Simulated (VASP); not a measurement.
Computed with modified Becke-Johnson potential (mBJ), VASP's PBE PAW potentials (set 64) (plane waves; VASP).

VASP ran on this input.

### POSCAR
```
Al3Ga5As8
1
   -0.0003903971     5.7400613853     5.7400613853
    5.7396709881     0.0000000000     5.7396709881
    5.7396709881     5.7396709881     0.0000000000
Ga As Al
5 8 3
Direct
  0.9997254064   0.0000008612   0.0000008612
  0.9997254064   0.0000008612   0.5002728710
  0.9997254064   0.5002728710   0.0000008612
  0.9996493612   0.5001168796   0.5001168796
  0.5003468437   0.9998843854   0.9998843854
  0.1249604875   0.1250131708   0.1250131708
  0.1260043226   0.1246512007   0.6246722383
  0.1260043226   0.6246722383   0.1246512007
  0.1260043226   0.6246722383   0.6246722383
  0.6242629160   0.1257304269   0.1257304269
  0.6242629160   0.1257304269   0.6242762302
  0.6242629160   0.6242762302   0.1257304269
  0.6238010497   0.6253996501   0.6253996501
  0.5004214408   0.9995717066   0.5000034263
  0.5004214408   0.5000034263   0.9995717066
  0.5004214408   0.5000034263   0.5000034263
```

INCAR:
```
ALGO=Normal
EDIFF=1E-6
ENCUT=400
ISIF=0
ISMEAR=0
LASPH=.True.
LCHARG=.False.
LMAXMIX=4
LMIXTAU=.True.
LREAL=Auto
LWAVE=.False.
METAGGA=MBJ
NELM=200
PREC=Accurate
SIGMA=0.05
SYSTEM=Al3Ga5As8
```

File KPOINTS:
```
Automatic
0
gamma
4 4 4
```

POTCAR, in this order: Ga_d As Al (PBE.64 set). Program: vasp_std. Read from the step before: WAVECAR.

Output

OSZICAR:
```
       N       E                     dE             d eps       ncg     rms          rms(c)
DAV:   1     0.151154053005E+04    0.15115E+04   -0.15603E+01  2484   0.279E+01    0.482E+00
DAV:   2     0.151151198375E+04   -0.28546E-01   -0.85070E+00  1768   0.125E+01    0.755E+00
DAV:   3     0.151153468134E+04    0.22698E-01   -0.41534E-01  2368   0.354E+00    0.791E+00
DAV:   4     0.151127794081E+04   -0.25674E+00   -0.20106E-01  1812   0.201E+00    0.947E+00
DAV:   5     0.151334234815E+04    0.20644E+01   -0.11758E+00  1880   0.512E+00    0.425E+00
DAV:   6     0.151900657380E+04    0.56642E+01   -0.31921E+00  1808   0.809E+00    0.125E+01
DAV:   7     0.152004158984E+04    0.10350E+01   -0.70815E-01  1816   0.484E+00    0.113E+01
DAV:   8     0.151949708336E+04   -0.54451E+00   -0.21930E-01  1812   0.208E+00    0.805E+00
DAV:   9     0.151855820451E+04   -0.93888E+00   -0.23265E-01  1996   0.219E+00    0.378E+00
DAV:  10     0.151839783193E+04   -0.16037E+00   -0.87519E-02  1856   0.123E+00    0.369E+00
DAV:  11     0.151840369401E+04    0.58621E-02   -0.30279E-03  2612   0.231E-01    0.361E+00
DAV:  12     0.151837054652E+04   -0.33147E-01   -0.90488E-04  1868   0.223E-01    0.353E+00
DAV:  13     0.151839502208E+04    0.24476E-01   -0.13464E-04  2116   0.105E-01    0.357E+00
DAV:  14     0.151835045351E+04   -0.44569E-01   -0.27433E-04  2000   0.137E-01    0.348E+00
DAV:  15     0.151772020473E+04   -0.63025E+00   -0.54412E-02  1908   0.167E+00    0.208E+00
DAV:  16     0.151772054317E+04    0.33845E-03   -0.14921E-02  2140   0.685E-01    0.172E+00
DAV:  17     0.151775551240E+04    0.34969E-01   -0.90231E-04  2064   0.154E-01    0.173E+00
DAV:  18     0.151782109849E+04    0.65586E-01   -0.32125E-04  1972   0.175E-01    0.179E+00
DAV:  19     0.151783281112E+04    0.11713E-01   -0.20091E-03  2116   0.290E-01    0.136E+00
DAV:  20     0.151781713580E+04   -0.15675E-01   -0.17419E-03  2464   0.228E-01    0.995E-01
DAV:  21     0.151775861568E+04   -0.58520E-01   -0.86658E-04  2052   0.274E-01    0.744E-01
DAV:  22     0.151774612465E+04   -0.12491E-01   -0.44541E-04  2320   0.112E-01    0.582E-01
DAV:  23     0.151765503321E+04   -0.91091E-01   -0.10435E-03  1884   0.239E-01    0.254E-01
DAV:  24     0.151763207287E+04   -0.22960E-01   -0.75591E-04  2376   0.194E-01    0.418E-02
DAV:  25     0.151761782130E+04   -0.14252E-01   -0.24474E-04  1960   0.664E-02    0.797E-02
DAV:  26     0.151762287921E+04    0.50579E-02   -0.19876E-05  2160   0.276E-02    0.647E-02
DAV:  27     0.151761825044E+04   -0.46288E-02   -0.29599E-05  1836   0.489E-02    0.182E-02
DAV:  28     0.151762046652E+04    0.22161E-02   -0.19149E-05  2128   0.349E-02    0.287E-02
DAV:  29     0.151762636374E+04    0.58972E-02   -0.77827E-06  1788   0.116E-02    0.324E-02
DAV:  30     0.151762484965E+04   -0.15141E-02   -0.12799E-06  1068   0.153E-02    0.285E-02
DAV:  31     0.151762181093E+04   -0.30387E-02   -0.90473E-07  1000   0.151E-02    0.229E-02
DAV:  32     0.151761833074E+04   -0.34802E-02   -0.23105E-06  1276   0.931E-03    0.113E-02
DAV:  33     0.151761678661E+04   -0.15441E-02   -0.11456E-06  1004   0.922E-03    0.764E-03
DAV:  34     0.151761811738E+04    0.13308E-02   -0.35660E-07  1004   0.519E-03    0.596E-03
DAV:  35     0.151761994820E+04    0.18308E-02   -0.41614E-07   992   0.816E-03    0.673E-03
DAV:  36     0.151761982762E+04   -0.12058E-03   -0.14989E-07  1000   0.371E-03    0.549E-03
DAV:  37     0.151761934056E+04   -0.48706E-03   -0.18263E-07  1000   0.267E-03    0.143E-03
DAV:  38     0.151761919288E+04   -0.14769E-03   -0.14001E-07   996   0.243E-03    0.280E-04
DAV:  39     0.151761928439E+04    0.91510E-04   -0.63454E-08  1000   0.171E-03    0.320E-04
DAV:  40     0.151761918235E+04   -0.10204E-03   -0.31519E-08   992   0.110E-03    0.381E-04
DAV:  41     0.151761907050E+04   -0.11185E-03   -0.16432E-08  1000   0.620E-04    0.568E-04
DAV:  42     0.151761910667E+04    0.36168E-04   -0.81860E-09   992   0.687E-04    0.375E-04
DAV:  43     0.151761920725E+04    0.10059E-03   -0.41858E-09   996   0.395E-04    0.942E-05
DAV:  44     0.151761920085E+04   -0.64058E-05   -0.27280E-09   984   0.299E-04    0.814E-05
DAV:  45     0.151761921286E+04    0.12010E-04   -0.15115E-09   992   0.245E-04    0.158E-04
DAV:  46     0.151761921280E+04   -0.59017E-07   -0.89703E-10   988   0.142E-04
   1 F= 0.15176192E+04 E0= 0.15176192E+04  d E =-.174817E-11
```

**OUTCAR**
```
------------------------ aborting loop because EDIFF is reached ----------------------------------------
  volume of cell :      378.21
      direct lattice vectors                 reciprocal lattice vectors
    -0.000390397  5.740061385  5.740061385    -0.087104120  0.087104120  0.087104120
     5.739670988  0.000000000  5.739670988     0.087110045 -0.087110045  0.087115969
     5.739670988  5.739670988  0.000000000     0.087110045  0.087115969 -0.087110045
 POSITION                                       TOTAL-FORCE (eV/Angst)
 -----------------------------------------------------------------------------------
     -0.00038      5.73849      5.73849        -0.000102      0.082315      0.082315
      2.87102      8.60989      5.73849        -0.082315      0.000102      0.082315
      2.87102      5.73849      8.60989        -0.082315      0.082315      0.000102
      5.74062      8.60856      8.60856        -0.090860      0.090860      0.090860
     11.47782      8.61103      8.61103         0.091752     -0.091752     -0.091752
      1.43502      1.43482      1.43482         0.006748     -0.006748     -0.006748
      4.30082      4.30869      1.43873        -0.387536      0.387536      0.386536
      4.30082      1.43873      4.30869        -0.387536      0.386536      0.387536
      7.17078      4.30869      4.30869        -0.386536      0.387536      0.387536
      1.44306      4.30496      4.30496         0.795289     -0.006946     -0.006946
      4.30455      7.16645      4.30496         0.006946     -0.795289     -0.006946
      4.30455      4.30496      7.16645         0.006946     -0.006946     -0.795289
      7.17893      7.17024      7.17024         0.402151     -0.402151     -0.402151
      8.60687      5.74230      8.60966         0.050985     -0.050985     -0.005398
      8.60687      8.60966      5.74230         0.050985     -0.005398     -0.050985
      5.73951      5.74230      5.74230         0.005398     -0.050985     -0.050985
 -----------------------------------------------------------------------------------
    total drift:                               -0.142134      0.143434      0.143434
  FREE ENERGIE OF THE ION-ELECTRON SYSTEM (eV)
  ---------------------------------------------------
  free  energy   TOTEN  =      1517.6192127981 eV

  energy  without entropy=     1517.6192127981  energy(sigma->0) =     1517.61921280

     CMBJ =    1.0000

     CMBJA=   -0.0120

     CMBJB=    1.0230

     CMBJE=    0.5000

    CMBJ =    1.2119
```
(Selected blocks of OUTCAR.)

**OUTCAR**
```
 val. band max:        3.4244495453   @ k =   0.0000   0.0000   0.0000

 cond. band min:       4.9252806262   @ k =   0.0000   0.0000   0.0000


 Fermi energy:         3.6481666648

 k-point     1 :       0.0000    0.0000    0.0000
  band No.  band energies     occupation
      1     -11.4685      2.00000
      2     -11.4505      2.00000
      3     -11.4504      2.00000
      4     -11.4283      2.00000
      5     -11.4243      2.00000
      6     -11.4240      2.00000
      7     -11.3933      2.00000
      8     -11.3893      2.00000
      9     -11.3891      2.00000
     10     -11.3839      2.00000
     11     -11.3730      2.00000
     12     -11.3729      2.00000
     13     -11.3676      2.00000
     14     -11.3675      2.00000
     15     -11.3665      2.00000
     16     -11.3134      2.00000
     17     -11.3134      2.00000
     18     -11.3061      2.00000
     19     -11.3061      2.00000
     20     -11.3027      2.00000
     21     -11.2961      2.00000
     22     -11.2960      2.00000
     23     -11.2898      2.00000
     24     -11.2897      2.00000
     25     -11.2890      2.00000
     26      -8.4647      2.00000
     27      -7.0470      2.00000
     28      -6.9664      2.00000
     29      -6.9636      2.00000
     30      -6.9634      2.00000
     31      -6.3782      2.00000
     32      -6.3780      2.00000
     33      -6.3738      2.00000
     34      -2.6099      2.00000
     35      -2.5397      2.00000
     36      -2.5395      2.00000
     37      -2.4558      2.00000
     38      -2.1630      2.00000
     39      -1.9448      2.00000
     40      -1.9444      2.00000
     41       1.1627      2.00000
     42       1.1656      2.00000
     43       1.1662      2.00000
     44       1.1881      2.00000
     45       1.1891      2.00000
     46       1.1920      2.00000
     47       2.4366      2.00000
     48       2.4375      2.00000
     49       2.4601      2.00000
     50       2.4671      2.00000
     51       2.4673      2.00000
...
```

mBJ is a potential without an energy functional, so only the levels count.

The cell's shape comes from a PBE relaxation.
